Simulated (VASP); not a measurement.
A 63-atom supercell of BN (zinc blende) holds N vacancy in charge state -2. It is relaxed twice, with the total moment held at 1 and at 3 μB. All values below come from PBE GGA, VASP's PBE PAW potentials (set 64) (plane waves; VASP). Settings: PREC = Normal, LREAL = Auto, ISYM = 0, NELECT = 253.0, EDIFF = 1E-5, 400 eV cut-off, 1×1×1 Γ-centred mesh, Gaussian smearing of 0.050 eV, potentials B N.

The cell is charged, with a uniform compensating background. The supercell is sampled at Γ alone, which is coarse: total energies, pressure and levels can be off, energies of defects by several tenths of an eV.

Q: Which spin state lies lower, and by how much?

A: The state with 1 μB lies lower, by 1.31 eV.

The cell is a supercell with a defect, built from BN (zinc blende).
